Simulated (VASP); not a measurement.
# KFeNiS2 (a cell with a defect) in VASP: single point with r2SCAN

Aim: the single point of KFeNiS2 (a cell with a defect) with r2SCAN.

All numbers are computed with VASP 6.6.1; they aren't measurements. Logs are shortened: lines on timing, memory, paths and dates and some standing lists are left out, and cuts for length are marked.

**1. The structure**

The cell holds a defect, 5 atoms: a = 3.791 Å, b = 3.737 Å, c = 7.143 Å, α = 73.82°, β = 76.59°, γ = 90.42°.

The cell was built by a generator and needn't be a form met in nature.

**2. Single point, r2SCAN**

Contents of POSCAR:

```
KFeNiS2
1.0
   -0.0133160000      3.7899450000      0.0651380000
    3.7371960000     -0.0133160000     -0.0389640000
    1.9278690000      1.7781000000     -6.6446280000
S K Ni Fe
2 1 1 1
Direct
    0.3235700000      0.3353130000      0.3001160000
    0.6761550000      0.6174530000      0.7305270000
    0.9912870000      0.9891110000      0.0022090000
    0.8401080000      0.2639320000      0.5285160000
    0.2405320000      0.7357150000      0.4743960000
```

Contents of INCAR.step1:

```
PREC     = Accurate       # precision mode
ENCUT    = 520            # plane-wave cutoff, eV
ISMEAR   = -1             # smearing method
SIGMA    = 0.1            # smearing width, eV
LREAL    = F              # projectors in reciprocal space
LASPH    = T              # aspherical terms in the spheres
NELM     = 100            # most SCF steps
NBANDS   = 28             # bands
GGA      = PE             # functional
ALGO     = Normal         # electronic algorithm
EDIFF    = 1E-4           # SCF threshold, eV
LWAVE    = T              # write WAVECAR
LCHARG   = F              # write CHGCAR
```

Contents of INCAR.step2:

```
PREC     = Accurate       # precision mode
ENCUT    = 520            # plane-wave cutoff, eV
EDIFF    = 1E-6           # SCF threshold, eV
ISMEAR   = -1             # smearing method
SIGMA    = 0.1            # smearing width, eV
LREAL    = F              # projectors in reciprocal space
LASPH    = T              # aspherical terms in the spheres
NELM     = 100            # most SCF steps
ALGO     = Normal         # electronic algorithm
ISIF     = 2              # what is computed and relaxed
LWAVE    = F              # write WAVECAR
LCHARG   = T              # write CHGCAR
METAGGA  = R2SCAN         # meta-GGA
LMIXTAU  = T            
LELF     = T              # ELF
LVHAR    = T            
NBANDS   = 28             # bands
ISTART   = 1
```

Contents of KPOINTS:

```
Automatic mesh
0
Gamma
  5 5 3
  0 0 0.5
```

Potentials or basis: VASP PAW PBE potentials, release 64 (S, K_sv, Ni, Fe).

Run with:

```
cat potpaw_PBE.64/S/POTCAR potpaw_PBE.64/K_sv/POTCAR potpaw_PBE.64/Ni/POTCAR potpaw_PBE.64/Fe/POTCAR > POTCAR
cp INCAR.step1 INCAR
mpirun -np 1 vasp_std > vasp.out
cp INCAR.step2 INCAR
mpirun -np 1 vasp_std > vasp.out
```

OUTCAR:

```text
PREC = Accurate
   ENCUT = 520
   EDIFF = 1E-6
   ISMEAR = -1
   LREAL = F
   LASPH = T
   NELM = 100
   ISIF = 2
   METAGGA = R2SCAN
   ISTART = 1

 ion  position               nearest neighbor table
   1  0.324  0.335  0.300-   4 2.11   5 2.18   5 2.22   4 2.80   3 3.24   3 3.25
   2  0.676  0.617  0.731-   4 2.21   5 2.42   4 2.43   5 2.69   3 3.05   3 3.11
   3  0.991  0.989  0.002-   2 3.05   2 3.11   1 3.24   1 3.25   4 3.44
   4  0.840  0.264  0.529-   1 2.11   5 2.21   2 2.21   2 2.43   5 2.56   1 2.80   5 2.92   3 3.44

   5  0.241  0.736  0.474-   1 2.18   4 2.21   1 2.22   2 2.42   4 2.56   2 2.69   4 2.92

  LATTYP: Found a triclinic cell.
 ALAT       =     3.7374228355
 B/A-ratio  =     1.4191213435
 C/A-ratio  =     1.8941878136
 COS(alpha) =     0.0038643759
 COS(beta)  =     0.2467353263
 COS(gamma) =     0.6994769589

  Lattice vectors:

 A1 = (   3.7371960000,  -0.0133160000,  -0.0389640000)
 A2 = (   3.7238800000,   3.7766290000,   0.0261740000)
 A3 = (   1.8093270000,  -1.7914160000,   6.6056640000)

Analysis of symmetry for initial positions (statically):
=====================================================================
 Subroutine PRICEL returns:
 Original cell was already a primitive cell.

 Routine SETGRP: Setting up the symmetry group for a
 triclinic supercell.

 Subroutine GETGRP returns: Found  1 space group operations
 (whereof  1 operations were pure point group operations)
 out of a pool of  2 trial point group operations.

The static configuration has the point symmetry C_1 .

Analysis of symmetry for dynamics (positions and initial velocities):
=====================================================================
 Subroutine PRICEL returns:
 Original cell was already a primitive cell.

 Routine SETGRP: Setting up the symmetry group for a
 triclinic supercell.

 Subroutine GETGRP returns: Found  1 space group operations
 (whereof  1 operations were pure point group operations)
 out of a pool of  2 trial point group operations.

The dynamic configuration has the point symmetry C_1 .

 Subroutine INISYM returns: Found  1 space group operations
 (whereof  1 operations are pure point group operations),
 and found     1 'primitive' translations

----------------------------------------------------------------------------------------

                                     Primitive cell

  volume of cell :      94.2607

  direct lattice vectors                    reciprocal lattice vectors
    -0.013316000  3.789945000  0.065138000     0.001673675  0.262645633  0.070769474
     3.737196000 -0.013316000 -0.038964000     0.268389670 -0.000393565  0.077765125
     1.927869000  1.778100000 -6.644628000    -0.001557426  0.002577051 -0.150259767

  length of vectors
     3.790528113  3.737422836  7.143486526     0.272018103  0.279429033  0.150289935

  position of ions in fractional coordinates (direct lattice)
     0.323570000  0.335313000  0.300116000
     0.676155000  0.617453000  0.730527000
     0.991287000  0.989111000  0.002209000
     0.840108000  0.263932000  0.528516000
     0.240532000  0.735715000  0.474396000

  ion indices of the primitive-cell ions
   primitive index   ion index
                 1           1
                 2           2
                 3           3
                 4           4
                 5           5

----------------------------------------------------------------------------------------

 KPOINTS: Automatic mesh

Automatic generation of k-mesh.
 Grid dimensions read from file:
 generate k-points for:    5    5    3

 Generating k-lattice:

  Cartesian coordinates                     Fractional coordinates (reciprocal lattice)
     0.000334735  0.052529127  0.014153895     0.200000000 -0.000000000  0.000000000
     0.053677934 -0.000078713  0.015553025     0.000000000  0.200000000 -0.000000000
    -0.000519142  0.000859017 -0.050086589    -0.000000000  0.000000000  0.333333333

  Length of vectors
     0.054403621  0.055885807  0.050096645

  Shift w.r.t. Gamma in fractional coordinates (k-lattice)
     0.000000000  0.000000000  0.500000000

 Subroutine IBZKPT returns following result:
 ===========================================

 Found     38 irreducible k-points:

 Following reciprocal coordinates:
            Coordinates               Weight
  0.000000 -0.000000  0.166667      2.000000
  0.200000 -0.000000  0.166667      2.000000
  0.400000  0.000000  0.166667      2.000000
 -0.400000 -0.000000  0.166667      2.000000
 -0.200000 -0.000000  0.166667      2.000000
  0.000000  0.200000  0.166667      2.000000
[... 16 lines left out ...]
  0.400000 -0.200000  0.166667      2.000000
 -0.400000 -0.200000  0.166667      2.000000
 [... further k-points ...]
   k-points           NKPTS =     38   k-points in BZ     NKDIM =     38   number of bands    NBANDS=     28
   number of dos      NEDOS =    301   number of ions     NIONS =      5
   total plane-waves  NPLWV =  42336
   dimension x,y,z NGX =    28 NGY =   28 NGZ =   54
   dimension x,y,z NGXF=    56 NGYF=   56 NGZF=  108
   ions per type =               2   1   1   1
   NGX,Y,Z   is equivalent  to a cutoff of  12.28, 12.45, 12.57 a.u.
   NGXF,Y,Z  is equivalent  to a cutoff of  24.56, 24.91, 25.13 a.u.
 SYSTEM =  unknown system
   PREC   = accura    normal or accurate (medium, high low for compatibility)
   ISTART =      1    job   : 0-new  1-cont  2-samecut
   ICHARG =      0    charge: 1-file 2-atom 10-const
   ISPIN  =      1    spin polarized calculation?
   LNONCOLLINEAR =      F non collinear calculations
   LSORBIT =      F    spin-orbit coupling
   LASPH  =      T    aspherical Exc in radial PAW
   ENCUT  =  520.0 eV  38.22 Ry    6.18 a.u.   7.05  6.95 13.28*2*pi/ulx,y,z
   NELM   =    100;   NELMIN=  2; NELMDL=  0     # of ELM steps
   EDIFF  = 0.1E-05   stopping-criterion for ELM
   LREAL  =      F    real-space projection
   EDIFFG = 0.1E-04   stopping-criterion for IOM
   NSW    =      0    number of steps for IOM
   IBRION =     -1    ionic relax: 0-MD 1-quasi-New 2-CG
   NFREE  =      0    steps in history (QN), initial steepest desc. (CG)
   ISIF   =      2    stress and relaxation
   ISYM   =      2    0-nonsym 1-usesym 2-fastsym
   POTIM  = 0.5000    time-step for ionic-motion
   TEBEG  =    0.0;   TEEND  =   0.0 temperature during run
   PSTRESS=    0.0 pullay stress
   NELECT =      39.0000    total number of electrons
   NUPDOWN=      -1.0000    fix difference up-down
   EMIN   =  10.00;   EMAX   =-10.00  energy-range for DOS
   EFERMI =   0.00;   METHOD = LEGACY
   ISMEAR =    -1;   SIGMA  =   0.10  broadening in eV -4-tet -1-fermi 0-gaus
   EFERMI_NEDOS =   21; number of points for ismear=-14 and -15
   IALGO  =     38    algorithm
   IMIX   =      4    mixing-type and parameters
     AMIX     =   0.40;   BMIX     =  1.00
     AMIX_MAG =   1.60;   BMIX_MAG =  1.00
  volume/ion in A,a.u.               =      18.85       127.22
  Fermi-wavevector in a.u.,A,eV,Ry     =   1.219887  2.305252 20.247150  1.488124
  Thomas-Fermi vector in A             =   2.355123
   LORBIT       =      0    0 simple, 1 ext, 2 COOP (PROOUT), +10 PAW based schemes
   METAGGA = R2SCAN    functional components
   LHFCALC =     F    Hartree Fock is set to
   AEXX    =    0.0000 exact exchange contribution
   IVDW    =     0    specifies the selected vdW correction
   LEPSILON=     F    determine dielectric tensor
   LRPA    =     F    only Hartree local field effects (RPA)
 non-spin polarized calculation
  energy-cutoff  :      520.00
  volume of cell :       94.26
 maximum number of plane-waves:      2555
   NGX = 15   NGY = 13   NGZ = 27

 number of electron      38.9999990 magnetization

 Free energy of the ion-electron system (eV)
  ---------------------------------------------------
  ext. energy  EPLUGINS =         0.00000000
  ---------------------------------------------------
  free energy    TOTEN  =       -50.16388076 eV

  energy without entropy =      -49.97105205  energy(sigma->0) =      -50.06746640

 E-fermi :   4.4844     XC(G=0): -10.4450

 val. band max:        4.4654863655   @ k =   0.4000   0.2000   0.1667
 cond. band min:       4.4906883743   @ k =  -0.0000   0.4000   0.1667
 fundamental gap:      0.0252020087
 Fermi energy:         4.4844316277

 k-point     1 :       0.0000   -0.0000    0.1667
  band No.  band energies     occupation
      1     -27.5983      2.00000
      2     -10.8449      2.00000
      3     -10.3718      2.00000
      4     -10.2545      2.00000
      5     -10.2365      2.00000
      6      -9.2577      2.00000
[... 20 lines left out ...]
     27      10.1984      0.00000
     28      11.5268      0.00000

 k-point     2 :       0.2000   -0.0000    0.1667
  band No.  band energies     occupation
      1     -27.5907      2.00000
      2     -10.7717      2.00000
      3     -10.5123      2.00000
      4     -10.2264      2.00000
      5     -10.0920      2.00000
      6      -9.2589      2.00000
[... 20 lines left out ...]
     27      10.7196      0.00000
     28      11.5440      0.00000

 k-point     3 :       0.4000    0.0000    0.1667
  band No.  band energies     occupation
      1     -27.5782      2.00000
      2     -10.8548      2.00000
      3     -10.3673      2.00000
      4     -10.2082      2.00000
      5      -9.9703      2.00000
      6      -9.2771      2.00000
[... 20 lines left out ...]
     27      11.0121      0.00000
     28      11.3406      0.00000

 k-point     4 :      -0.4000   -0.0000    0.1667
  band No.  band energies     occupation
      1     -27.5782      2.00000
      2     -10.8086      2.00000
      3     -10.4223      2.00000
      4     -10.2082      2.00000
      5     -10.0024      2.00000
      6      -9.2358      2.00000
[... 578 lines left out ...]
     27      10.6599      0.00000
     28      11.0760      0.00000

 k-point    23 :       0.4000   -0.2000    0.1667
  band No.  band energies     occupation
      1     -27.5698      2.00000
      2     -10.7499      2.00000
      3     -10.3428      2.00000
      4     -10.3297      2.00000
      5      -9.8601      2.00000
      6      -9.2399      2.00000
[... 20 lines left out ...]
     27      10.8468      0.00000
     28      11.2970      0.00000

 k-point    24 :      -0.4000   -0.2000    0.1667
  band No.  band energies     occupation
      1     -27.5698      2.00000
      2     -10.7143      2.00000
      3     -10.3823      2.00000
      4     -10.3246      2.00000
      5      -9.8897      2.00000
      6      -9.2144      2.00000
[... 20 lines left out ...]
     27      10.9506      0.00000
     28      11.2820      0.00000

 [... further k-points ...]

------------------------ aborting loop because EDIFF is reached ----------------------------------------

  FORCE on cell =-STRESS in cart. coord.  units (eV):
  Direction    XX          YY          ZZ          XY          YZ          ZX
  --------------------------------------------------------------------------------------
  -------------------------------------------------------------------------------------
  Total       -1.7372504     -0.5445007     -3.2000599      1.4612549      0.6419879     -0.4379638
  in kB      -29.5285660     -9.2550425    -54.3923785     24.8373887     10.9120617     -7.4442030
  external PRESSURE =     -31.0586623 kB  Pullay stress =       0.0000000 kB

 VOLUME and BASIS-vectors are now :
 -----------------------------------------------------------------------------
  energy-cutoff  :      520.00
  volume of cell :       94.26
      direct lattice vectors                 reciprocal lattice vectors
    -0.013316000  3.789945000  0.065138000     0.001673675  0.262645633  0.070769474
     3.737196000 -0.013316000 -0.038964000     0.268389670 -0.000393565  0.077765125
     1.927869000  1.778100000 -6.644628000    -0.001557426  0.002577051 -0.150259767

 POSITION                                       TOTAL-FORCE (eV/Angst)
 -----------------------------------------------------------------------------------
      1.82741      1.75548     -1.98615        -0.306827      0.613270     -0.469325
      3.70690      3.85332     -4.83410         0.564250     -0.179094      2.116114
      3.68756      3.74768      0.01135        -0.059923      0.188958     -0.099601
      1.99409      4.12020     -3.46735        -1.538603     -2.111625     -0.941048
      3.66088      1.74533     -3.16518         1.341102      1.488491     -0.606141
 -----------------------------------------------------------------------------------
    total drift:                                0.001215     -0.002389     -0.005418

  FREE ENERGIE OF THE ION-ELECTRON SYSTEM (eV)
  ---------------------------------------------------
  free  energy   TOTEN  =       -50.1638807551 eV

  energy  without entropy=      -49.9710520451  energy(sigma->0) =      -50.06746640
```

Run time: 9.6 min. Hardware: 1 thread of Intel Xeon Platinum 8175M at 2.50GHz (Skylake/Cascade Lake), shared host; peak memory 0.28 GiB.

What came out:

* Free energy: -50.1639 eV
* Pressure: -3.1 GPa
* Largest force: 2.777 eV/Å
* Band gap on the k mesh: none (metal or under the smearing width)

Forces on the atoms (eV/Å):
```
S   -0.307  0.613 -0.469
S    0.564 -0.179  2.116
K   -0.060  0.189 -0.100
Ni  -1.539 -2.112 -0.941
Fe   1.341  1.488 -0.606
```

Caveat: the PAW data sets were made with another functional, which shifts forces and pressure a little; the run has no spin polarisation. Spin polarisation is off, so any magnetic state and its effect on volume and gap are missing.
